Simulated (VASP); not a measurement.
# LaFePO: structure and properties in VASP, part 3 of 6

Aim: relax LaFePO with LDA + U, compute its properties on that cell and hold them against experiment. The start is a computed cell from the Materials Project.

VASP 6.6.1; LDA, DFT+U (Fe d 4 eV), spin-polarised from a ferromagnetic start; plane waves and PAW (La, Fe, P, O).

Still holding for the runs below: The magnetic state follows from one typed start and may not be the lowest. The k-mesh is coarse for a metal.

So far, moment of the cell, from the last line of the log (μB): step 2 (full relaxation (LDA + U)) 7.06. The relaxed cell has a = 3.904, c = 8.777 Å (conventional setting).

### Step 3. Second relaxation

A relaxation keeps the plane waves of the cell it began with, so it is repeated from the new cell, on a basis made for it.

Input file INCAR:

```
SYSTEM = LaFePO
PREC = Accurate
ENCUT = 520
EDIFF = 1E-06
NELM = 150
ISMEAR = 0
SIGMA = 0.05
LREAL = .FALSE.
ALGO = Normal
GGA = CA
NBANDS = 46
ISPIN = 2
MAGMOM = 0 0 3 3 0 0 0 0
LDAU = .TRUE.
LDAUTYPE = 2
LDAUL = -1 2 -1 -1
LDAUU = 0 4 0 0
LDAUJ = 0 0 0 0
LDAUPRINT = 1
LASPH = .TRUE.
LMAXMIX = 6
AMIX = 0.2
BMIX = 1E-04
AMIX_MAG = 0.8
BMIX_MAG = 1E-04
LORBIT = 11
LWAVE = .FALSE.
LCHARG = .FALSE.
KPAR = 4
IBRION = 2
NSW = 60
ISIF = 3
EDIFFG = -0.01
```

Input file POSCAR:

```
LaFePO
1.0
    3.9038138646      0.0000000000      0.0000000000
    0.0000000000      3.9038138646      0.0000000000
    0.0000000000      0.0000000000      8.7771153386
La Fe P O
2 2 2 2
Direct
    0.5000000000      0.0000000000      0.1429542190
    0.0000000000      0.5000000000      0.8570457810
    0.0000000000      0.0000000000      0.5000000000
    0.5000000000      0.5000000000      0.5000000000
    0.5000000000      0.0000000000      0.6574091760
    0.0000000000      0.5000000000      0.3425908240
    0.0000000000      0.0000000000      0.0000000000
    0.5000000000      0.5000000000      0.0000000000
```

Input file KPOINTS:

```
Automatic mesh
0
Gamma
6 6 3
0 0 0
```

PAW data sets: La, Fe, P and O (LDA family, release 64).

Run with:

```console
mpirun -np 4 vasp_std
```

What it wrote:

```text
[... set-up lines as in an earlier step ...]
 entering main loop
       N       E                     dE             d eps       ncg     rms          rms(c)
DAV:   1     0.635855551605E+03    0.63586E+03   -0.21971E+04  3772   0.188E+03
DAV:   2     0.114874374991E+03   -0.52098E+03   -0.46600E+03  4072   0.367E+02
DAV:   3    -0.474116719548E+02   -0.16229E+03   -0.15104E+03  5084   0.198E+02
DAV:   4    -0.708170221239E+02   -0.23405E+02   -0.22302E+02  6462   0.788E+01
DAV:   5    -0.726327020910E+02   -0.18157E+01   -0.17502E+01  6326   0.231E+01    0.285E+01
DAV:   6    -0.734822693926E+02   -0.84957E+00   -0.19186E+02  6540   0.949E+01    0.459E+01
DAV:   7    -0.614327974055E+02    0.12049E+02   -0.88062E+01  6402   0.794E+01    0.146E+01
DAV:   8    -0.625179020529E+02   -0.10851E+01   -0.16075E+01  6472   0.207E+01    0.112E+01
DAV:   9    -0.617554746479E+02    0.76243E+00   -0.92206E+00  6500   0.271E+01    0.662E+00
DAV:  10    -0.618236832097E+02   -0.68209E-01   -0.20190E+00  6388   0.813E+00    0.616E+00
DAV:  11    -0.616931722271E+02    0.13051E+00   -0.15381E+00  6504   0.776E+00    0.279E+00
DAV:  12    -0.617178984719E+02   -0.24726E-01   -0.11655E-01  6280   0.221E+00    0.193E+00
DAV:  13    -0.617113545233E+02    0.65439E-02   -0.75850E-02  6160   0.344E+00    0.584E-01
DAV:  14    -0.617123921969E+02   -0.10377E-02   -0.43720E-02  6728   0.127E+00    0.419E-01
DAV:  15    -0.617131501843E+02   -0.75799E-03   -0.60641E-03  6080   0.655E-01    0.257E-01
DAV:  16    -0.617143524145E+02   -0.12022E-02   -0.75370E-03  6744   0.649E-01    0.151E-01
DAV:  17    -0.617146349920E+02   -0.28258E-03   -0.15709E-03  6656   0.244E-01    0.994E-02
DAV:  18    -0.617148288911E+02   -0.19390E-03   -0.49551E-04  6464   0.130E-01    0.791E-02
DAV:  19    -0.617150496447E+02   -0.22075E-03   -0.30942E-04  6704   0.942E-02    0.688E-02
DAV:  20    -0.617151427525E+02   -0.93108E-04   -0.78876E-05  5696   0.535E-02    0.672E-02
DAV:  21    -0.617153406010E+02   -0.19785E-03   -0.25504E-04  5536   0.818E-02    0.685E-02
DAV:  22    -0.617155043917E+02   -0.16379E-03   -0.20787E-04  5336   0.682E-02    0.676E-02
DAV:  23    -0.617152840867E+02    0.22030E-03   -0.31819E-04  5488   0.991E-02    0.697E-02
DAV:  24    -0.617151846215E+02    0.99465E-04   -0.86815E-05  5336   0.445E-02    0.699E-02
DAV:  25    -0.617154321318E+02   -0.24751E-03   -0.39538E-04  5384   0.103E-01    0.698E-02
DAV:  26    -0.617169029419E+02   -0.14708E-02   -0.19454E-02  5968   0.499E-01    0.825E-02
DAV:  27    -0.617145068468E+02    0.23961E-02   -0.52962E-02  6008   0.899E-01    0.926E-02
DAV:  28    -0.617072081080E+02    0.72987E-02   -0.41226E-02  6168   0.984E-01    0.317E-01
DAV:  29    -0.617149635184E+02   -0.77554E-02   -0.45784E-02  6216   0.125E+00    0.757E-02
DAV:  30    -0.617146930517E+02    0.27047E-03   -0.19048E-03  5720   0.262E-01    0.628E-02
DAV:  31    -0.617149054880E+02   -0.21244E-03   -0.31955E-04  5896   0.119E-01    0.601E-02
DAV:  32    -0.617152619061E+02   -0.35642E-03   -0.88984E-04  5512   0.138E-01    0.536E-02
DAV:  33    -0.617158699394E+02   -0.60803E-03   -0.41730E-03  5640   0.223E-01    0.587E-02
DAV:  34    -0.617164744974E+02   -0.60456E-03   -0.19793E-03  5512   0.188E-01    0.713E-02
DAV:  35    -0.617166554007E+02   -0.18090E-03   -0.30400E-04  5320   0.785E-02    0.753E-02
DAV:  36    -0.617166140893E+02    0.41311E-04   -0.22286E-05  4352   0.325E-02    0.743E-02
DAV:  37    -0.617166604569E+02   -0.46368E-04   -0.10104E-05  3880   0.193E-02    0.750E-02
DAV:  38    -0.617166570175E+02    0.34394E-05   -0.10243E-06  3144   0.685E-03    0.748E-02
DAV:  39    -0.617168777658E+02   -0.22075E-03   -0.19240E-04  5472   0.653E-02    0.785E-02
DAV:  40    -0.617173986664E+02   -0.52090E-03   -0.11005E-03  5560   0.153E-01    0.852E-02
DAV:  41    -0.617174097502E+02   -0.11084E-04   -0.70958E-05  4720   0.464E-02    0.846E-02
DAV:  42    -0.617174095532E+02    0.19706E-06   -0.37300E-06  4314   0.162E-02
   1 F= -.61717410E+02 E0= -.61713034E+02  d E =-.617174E+02  mag=     7.0970
 curvature:   0.00 expect dE= 0.000E+00 dE for cont linesearch  0.000E+00
 trial: gam= 0.00000 g(F)=  0.891E-04 g(S)=  0.197E-03 ort = 0.000E+00 (trialstep = 0.100E+01)
 search vector abs. value=  0.286E-03
 bond charge predicted
       N       E                     dE             d eps       ncg     rms          rms(c)
DAV:   1    -0.617181409909E+02   -0.73124E-03   -0.23690E-02  6070   0.148E+00    0.251E-01
DAV:   2    -0.617180016641E+02    0.13933E-03   -0.43872E-03  6112   0.793E-01    0.190E-01
DAV:   3    -0.617179664581E+02    0.35206E-04   -0.72990E-04  7020   0.310E-01    0.126E-01
DAV:   4    -0.617181608286E+02   -0.19437E-03   -0.12178E-03  6984   0.206E-01    0.101E-01
DAV:   5    -0.617183219804E+02   -0.16115E-03   -0.44628E-04  6494   0.169E-01    0.874E-02
DAV:   6    -0.617186697701E+02   -0.34779E-03   -0.11606E-03  6896   0.181E-01    0.691E-02
DAV:   7    -0.617188340292E+02   -0.16426E-03   -0.54761E-04  6088   0.137E-01    0.554E-02
DAV:   8    -0.617190988463E+02   -0.26482E-03   -0.14603E-03  5704   0.191E-01    0.338E-02
DAV:   9    -0.617191135499E+02   -0.14704E-04   -0.18543E-04  5800   0.934E-02    0.199E-02
DAV:  10    -0.617191209399E+02   -0.73900E-05   -0.28378E-05  6120   0.275E-02    0.137E-02
DAV:  11    -0.617191389215E+02   -0.17982E-04   -0.63038E-05  5076   0.348E-02    0.830E-03
DAV:  12    -0.617191453987E+02   -0.64772E-05   -0.39813E-05  5058   0.273E-02    0.505E-03
DAV:  13    -0.617191463424E+02   -0.94372E-06   -0.37605E-06  3544   0.134E-02
   2 F= -.61719146E+02 E0= -.61715827E+02  d E =-.173679E-02  mag=     7.0643
[...]
3 F= -.61719150E+02 E0= -.61715838E+02  d E =-.174000E-02  mag=     7.0642
[...]
4 F= -.61719199E+02 E0= -.61715889E+02  d E =-.178964E-02  mag=     7.0629
 curvature:  -0.30 expect dE=-0.424E-04 dE for cont linesearch -0.135E-04
 ZBRENT: bisectioning
 opt :   0.3041  next Energy=   -61.719226 (dE=-0.182E-02)
 bond charge predicted
       N       E                     dE             d eps       ncg     rms          rms(c)
DAV:   1    -0.617192728318E+02   -0.73477E-04   -0.21575E-03  5990   0.451E-01    0.622E-02
DAV:   2    -0.617192408642E+02    0.31968E-04   -0.25412E-04  5964   0.185E-01    0.400E-02
DAV:   3    -0.617192306532E+02    0.10211E-04   -0.42250E-05  7040   0.738E-02    0.230E-02
DAV:   4    -0.617192211793E+02    0.94738E-05   -0.32030E-05  6840   0.327E-02    0.108E-02
DAV:   5    -0.617192193767E+02    0.18027E-05   -0.51115E-06  5218   0.206E-02    0.566E-03
DAV:   6    -0.617192194109E+02   -0.34267E-07   -0.53134E-06  5512   0.167E-02
   5 F= -.61719219E+02 E0= -.61715916E+02  d E =-.180986E-02  mag=     7.0618
 curvature:  -0.59 expect dE=-0.352E-04 dE for cont linesearch -0.593E-05
 trial: gam= 0.00000 g(F)=  0.495E-05 g(S)=  0.543E-04 ort =-0.534E-04 (trialstep = 0.861E+00)
 search vector abs. value=  0.592E-04
 reached required accuracy - stopping structural energy minimisation
```

Elapsed: 4.9 min, on 4 MPI ranks of Intel Xeon Platinum 8488C (Sapphire Rapids), shared host; peak memory 1.5 GiB.

OUTCAR, selected parts (step 3):

```text
  LATTYP: Found a simple tetragonal cell.
 ALAT       =     3.9038138646
 C/A-ratio  =     2.2483437077

 Found     20 irreducible k-points:

   ENCUT  =  520.0 eV  38.22 Ry    6.18 a.u.   7.26  7.26 16.32*2*pi/ulx,y,z

   NELECT =      60.0000    total number of electrons

atom =   3  type =  2  l = 2

 onsite density matrix

spin component  1

  0.9488 -0.0000  0.0000 -0.0000  0.0000
 -0.0000  0.9356 -0.0000  0.0000  0.0000
  0.0000 -0.0000  0.9511  0.0000 -0.0000
 -0.0000  0.0000  0.0000  0.9356  0.0000
  0.0000  0.0000 -0.0000  0.0000  0.9429

spin component  2

  0.6402  0.0000  0.0000 -0.0000 -0.0000
  0.0000  0.2729  0.0000  0.0000  0.0000
  0.0000  0.0000  0.1540 -0.0000  0.0000
 -0.0000  0.0000 -0.0000  0.2729  0.0000
 -0.0000  0.0000  0.0000  0.0000  0.1375

 occupancies and eigenvectors

  o =  0.1375  v =  0.0000  0.0000  0.0000  0.0000  0.0000  0.0000  0.0000 -0.0000 -0.0000  1.0000      0.0000  0.0000  0.0000  0.0000  0.0000  0.0000  0.0000  0.0000  0.0000  0.0000
  o =  0.1540  v =  0.0000  0.0000  0.0000  0.0000  0.0000  0.0000 -0.0000  1.0000  0.0000  0.0000      0.0000  0.0000  0.0000  0.0000  0.0000  0.0000  0.0000  0.0000  0.0000  0.0000
  o =  0.2729  v =  0.0000  0.0000  0.0000  0.0000  0.0000  0.0000  0.9985  0.0000 -0.0552 -0.0000      0.0000  0.0000  0.0000  0.0000  0.0000  0.0000  0.0000  0.0000  0.0000  0.0000
  o =  0.2729  v =  0.0000  0.0000  0.0000  0.0000  0.0000  0.0000 -0.0552  0.0000 -0.9985 -0.0000      0.0000  0.0000  0.0000  0.0000  0.0000  0.0000  0.0000  0.0000  0.0000  0.0000
  o =  0.6402  v =  0.0000  0.0000  0.0000  0.0000  0.0000  1.0000  0.0000  0.0000  0.0000  0.0000      0.0000  0.0000  0.0000  0.0000  0.0000  0.0000  0.0000  0.0000  0.0000  0.0000
  o =  0.9356  v =  0.0000 -0.0247  0.0000 -0.9997 -0.0000  0.0000  0.0000  0.0000  0.0000  0.0000      0.0000  0.0000  0.0000  0.0000  0.0000  0.0000  0.0000  0.0000  0.0000  0.0000
  o =  0.9356  v =  0.0000 -0.9997  0.0000  0.0247 -0.0000  0.0000  0.0000  0.0000  0.0000  0.0000      0.0000  0.0000  0.0000  0.0000  0.0000  0.0000  0.0000  0.0000  0.0000  0.0000
  o =  0.9429  v =  0.0000  0.0000 -0.0000  0.0000 -1.0000  0.0000  0.0000  0.0000  0.0000  0.0000      0.0000  0.0000  0.0000  0.0000  0.0000  0.0000  0.0000  0.0000  0.0000  0.0000
  o =  0.9488  v =  1.0000  0.0000  0.0000  0.0000  0.0000  0.0000  0.0000  0.0000  0.0000  0.0000      0.0000  0.0000  0.0000  0.0000  0.0000  0.0000  0.0000  0.0000  0.0000  0.0000
  o =  0.9511  v =  0.0000 -0.0000 -1.0000 -0.0000  0.0000  0.0000  0.0000  0.0000  0.0000  0.0000      0.0000  0.0000  0.0000  0.0000  0.0000  0.0000  0.0000  0.0000  0.0000  0.0000

atom =   4  type =  2  l = 2

 onsite density matrix

spin component  1

  0.9488 -0.0000 -0.0000 -0.0000 -0.0000
 -0.0000  0.9356 -0.0000 -0.0000 -0.0000
 -0.0000 -0.0000  0.9511  0.0000 -0.0000
 -0.0000 -0.0000  0.0000  0.9356  0.0000
 -0.0000 -0.0000 -0.0000  0.0000  0.9429

spin component  2

  0.6402  0.0000 -0.0000 -0.0000  0.0000
  0.0000  0.2729  0.0000 -0.0000  0.0000
 -0.0000  0.0000  0.1540 -0.0000  0.0000
 -0.0000 -0.0000 -0.0000  0.2729  0.0000
  0.0000  0.0000  0.0000  0.0000  0.1375

 occupancies and eigenvectors

  o =  0.1375  v =  0.0000  0.0000  0.0000  0.0000  0.0000  0.0000 -0.0000  0.0000 -0.0000 -1.0000      0.0000  0.0000  0.0000  0.0000  0.0000  0.0000  0.0000  0.0000  0.0000  0.0000
  o =  0.1540  v =  0.0000  0.0000  0.0000  0.0000  0.0000  0.0000 -0.0000 -1.0000  0.0000 -0.0000      0.0000  0.0000  0.0000  0.0000  0.0000  0.0000  0.0000  0.0000  0.0000  0.0000
  o =  0.2729  v =  0.0000  0.0000  0.0000  0.0000  0.0000  0.0000 -0.0275  0.0000  0.9996 -0.0000      0.0000  0.0000  0.0000  0.0000  0.0000  0.0000  0.0000  0.0000  0.0000  0.0000
  o =  0.2729  v =  0.0000  0.0000  0.0000  0.0000  0.0000  0.0000  0.9996 -0.0000  0.0275 -0.0000      0.0000  0.0000  0.0000  0.0000  0.0000  0.0000  0.0000  0.0000  0.0000  0.0000
  o =  0.6402  v =  0.0000  0.0000  0.0000  0.0000  0.0000  1.0000  0.0000  0.0000  0.0000  0.0000      0.0000  0.0000  0.0000  0.0000  0.0000  0.0000  0.0000  0.0000  0.0000  0.0000
  o =  0.9356  v =  0.0000 -0.9737  0.0000 -0.2277 -0.0000  0.0000  0.0000  0.0000  0.0000  0.0000      0.0000  0.0000  0.0000  0.0000  0.0000  0.0000  0.0000  0.0000  0.0000  0.0000
  o =  0.9356  v =  0.0000  0.2277 -0.0000 -0.9737  0.0000  0.0000  0.0000  0.0000  0.0000  0.0000      0.0000  0.0000  0.0000  0.0000  0.0000  0.0000  0.0000  0.0000  0.0000  0.0000
  o =  0.9429  v =  0.0000  0.0000 -0.0000 -0.0000 -1.0000  0.0000  0.0000  0.0000  0.0000  0.0000      0.0000  0.0000  0.0000  0.0000  0.0000  0.0000  0.0000  0.0000  0.0000  0.0000
  o =  0.9488  v =  1.0000  0.0000  0.0000  0.0000  0.0000  0.0000  0.0000  0.0000  0.0000  0.0000      0.0000  0.0000  0.0000  0.0000  0.0000  0.0000  0.0000  0.0000  0.0000  0.0000
  o =  0.9511  v =  0.0000  0.0000  1.0000 -0.0000 -0.0000  0.0000  0.0000  0.0000  0.0000  0.0000      0.0000  0.0000  0.0000  0.0000  0.0000  0.0000  0.0000  0.0000  0.0000  0.0000

 E-fermi :   7.2557

 spin component 1
 k-point     1 :       0.0000    0.0000    0.0000
  band No.  band energies     occupation
    ...
     27       4.3002      1.00000
     28       4.5733      1.00000
     29       4.5733      1.00000
     30       5.6021      1.00000
     31       5.6021      1.00000
     32       7.4535      0.00000
     33       8.0969      0.00000
     34       8.0969      0.00000
     35       8.9032      0.00000
     36       9.5105      0.00000
    ...

 k-point     2 :       0.1667    0.0000    0.0000
  band No.  band energies     occupation
    ...
     28       4.3504      1.00000
     29       4.5761      1.00000
     30       4.9670      1.00000
     31       5.9580      1.00000
     32       7.0688      1.00000
     33       7.3223      0.02969
     34       7.9817      0.00000
     35       9.2985      0.00000
     36       9.9075      0.00000
     37      10.1793      0.00000
    ...

 k-point     3 :       0.3333    0.0000    0.0000
  band No.  band energies     occupation
    ...
     29       4.0127      1.00000
     30       4.7824      1.00000
     31       6.4759      1.00000
     32       6.5441      1.00000
     33       6.8915      1.00000
     34       7.6256      0.00000
     35       9.6284      0.00000
     36      10.0530      0.00000
     37      10.2606      0.00000
     38      10.3340      0.00000
    ...

 k-point     4 :       0.5000    0.0000    0.0000
  band No.  band energies     occupation
    ...
     30       4.4332      1.00000
     31       6.6112      1.00000
     32       6.6112      1.00000
     33       7.1077      0.99999
     34       7.1077      0.99999
     35       9.8892      0.00000
     36       9.8892      0.00000
     37      10.1034      0.00000
     38      10.1034      0.00000
     39      10.6455      0.00000
    ...

  Total       -0.0491389     -0.0491389     -0.0645778      0.0000000      0.0000000      0.0000000
  in kB       -0.5883719     -0.5883719     -0.7732308      0.0000000      0.0000000      0.0000000
  external PRESSURE =      -0.6499915 kB  Pullay stress =       0.0000000 kB

  energy-cutoff  :      520.00
  volume of cell :      133.81
      direct lattice vectors                 reciprocal lattice vectors
     3.903862716  0.000000000  0.000000000     0.256156549  0.000000000  0.000000000
     0.000000000  3.903862716  0.000000000     0.000000000  0.256156549  0.000000000
     0.000000000  0.000000000  8.780019496     0.000000000 -0.000000000  0.113894963

 POSITION                                       TOTAL-FORCE (eV/Angst)
 -----------------------------------------------------------------------------------
      1.95193      0.00000      1.25525        -0.000000     -0.000000      0.001134
      0.00000      1.95193      7.52477         0.000000      0.000000     -0.001134
      0.00000      0.00000      4.39001        -0.000000     -0.000000      0.000000
      1.95193      1.95193      4.39001         0.000000      0.000000      0.000000
      1.95193      0.00000      5.77163         0.000000     -0.000000     -0.007075
      0.00000      1.95193      3.00839        -0.000000     -0.000000      0.007075
      0.00000      0.00000      0.00000        -0.000000     -0.000000      0.000000
      1.95193      1.95193      8.78002         0.000000     -0.000000      0.000000
 -----------------------------------------------------------------------------------
    total drift:                                0.000000      0.000000      0.000000

  FREE ENERGIE OF THE ION-ELECTRON SYSTEM (eV)
  ---------------------------------------------------
  free  energy   TOTEN  =       -61.7192194109 eV

  energy  without entropy=      -61.7126124167  energy(sigma->0) =      -61.71591591

 total charge
# of ion       s       p       d       f       tot
--------------------------------------------------
    1        2.041   5.670   0.732   0.276   8.720
    2        2.041   5.670   0.732   0.276   8.720
    3        0.410   0.496   6.167   0.000   7.073
    4        0.410   0.496   6.167   0.000   7.073
    5        1.028   1.516   0.000   0.000   2.543
    6        1.028   1.516   0.000   0.000   2.543
    7        1.564   3.471   0.000   0.000   5.035
    8        1.564   3.471   0.000   0.000   5.035
--------------------------------------------------
tot         10.085  22.307  13.798   0.552  46.742

[... 7 parts as in an earlier step ...]

[... 10 further parts left out ...]
```

Step by step:

| step | energy less that of the first step (eV) | largest force (eV/Å) | pressure (GPa) | volume (Å³) |
| --- | --- | --- | --- | --- |
| 1 | 0.0000 | 0.0295 | 0.08 | 133.76 |
| 2 | -0.0017 | 0.0153 | -0.14 | 133.92 |
| 3 | -0.0017 | 0.0139 | -0.14 | 133.92 |
| 4 | -0.0018 | 0.0061 | -0.10 | 133.86 |
| 5 | -0.0018 | 0.0071 | -0.07 | 133.81 |

| conventional cell, symmetrised | before | after | change |
| --- | --- | --- | --- |
| a (Å) | 3.904 | 3.904 | +0.0 % |
| b (Å) | 3.904 | 3.904 | +0.0 % |
| c (Å) | 8.777 | 8.780 | +0.0 % |
| volume (Å³/atom) | 16.72 | 16.73 | +0.0 % |

Final coordinates:

```xyz
8
Lattice="3.9039 0.0000 0.0000 0.0000 3.9039 0.0000 0.0000 0.0000 8.7800" Properties=species:S:1:pos:R:3 pbc="T T T"
La    1.9519    0.0000    1.2552
La    0.0000    1.9519    7.5248
Fe    0.0000    0.0000    4.3900
Fe    1.9519    1.9519    4.3900
P     1.9519    0.0000    5.7716
P     0.0000    1.9519    3.0084
O     0.0000    0.0000    0.0000
O     1.9519    1.9519    0.0000
```

Numbers from this step:

* free energy (TOTEN): -61.7192 eV
* energy at zero smearing: -61.7159 eV
* Fermi energy: 7.256 eV
* pressure: -0.06500 GPa
* moment of the cell, from the last line of the log: 7.062 μB
* SCF cycles over all ionic steps: 69

It ends with a largest force of 0.007 eV/Å and a pressure of -0.06 GPa. The volume moved by only 0.04 %, so the volume is settled.

[end of part 3 of 6]

[Lines on the potential files, build, host, timing and source positions are cut from VASP's logs without a mark.]

[Logs are printed without paths, hosts, clocks, repeated set-up lines and the standing remarks that a program may print on its own settings, such as how far it seeks lower states.]

[Hosts, paths, dates, database ids (printed as entryN), source tags and the programs' standing remarks are cut or masked in the printed files.]

[A measured line is paired with the nearest computed mode of its activity, which favours agreement.]

[In band tables of VASP the shares of atoms and orbitals are scaled to a sum of 1 inside the atoms' spheres.]
